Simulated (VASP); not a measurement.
OSZICAR of a VASP run on CsSnBr3 (space group Pm-3m):

File OSZICAR:
```
       N       E                     dE             d eps       ncg     rms          rms(c)
DAV:   1     0.321124157672E+03    0.32112E+03   -0.14551E+04   216   0.112E+03
DAV:   2     0.209952196749E+02   -0.30013E+03   -0.29475E+03   260   0.278E+02
DAV:   3    -0.154365239178E+02   -0.36432E+02   -0.36328E+02   238   0.115E+02
DAV:   4    -0.164164362858E+02   -0.97991E+00   -0.97810E+00   254   0.231E+01
DAV:   5    -0.164396850075E+02   -0.23249E-01   -0.23239E-01   256   0.316E+00    0.523E+00
DAV:   6    -0.160099414964E+02    0.42974E+00   -0.86018E-01   276   0.496E+00    0.302E+00
DAV:   7    -0.159778759848E+02    0.32066E-01   -0.34844E-01   278   0.262E+00    0.105E+00
DAV:   8    -0.159846310558E+02   -0.67551E-02   -0.39842E-02   226   0.164E+00    0.158E-01
DAV:   9    -0.159851030775E+02   -0.47202E-03   -0.43955E-03   246   0.460E-01    0.840E-02
DAV:  10    -0.159853927745E+02   -0.28970E-03   -0.61622E-04   230   0.136E-01    0.400E-02
DAV:  11    -0.159854275270E+02   -0.34753E-04   -0.15039E-04   260   0.852E-02    0.110E-02
DAV:  12    -0.159854303720E+02   -0.28450E-05   -0.19539E-05   254   0.316E-02    0.938E-03
DAV:  13    -0.159854302531E+02    0.11891E-06   -0.54323E-07   158   0.526E-03
   1 F= -.15985430E+02 E0= -.15985430E+02  d E =-.176837E-21
```

Problem. Which electronic solver shows in the log?

Solution. It is blocked Davidson (ALGO = Normal, or the opening steps of other solvers). The INCAR had ALGO = Normal.

Problem. Can the final energy be trusted as converged?

Solution. The run converged. It stopped with EDIFF = 1E-6, NELM = 100 (PBE GGA, plane waves, VASP's PBE PAW potentials (set 64)).

The structure comes from a computed database's CsSnBr3 entry (Pm-3m); how it stands against other phases isn't given here. The cell was not relaxed at this level.
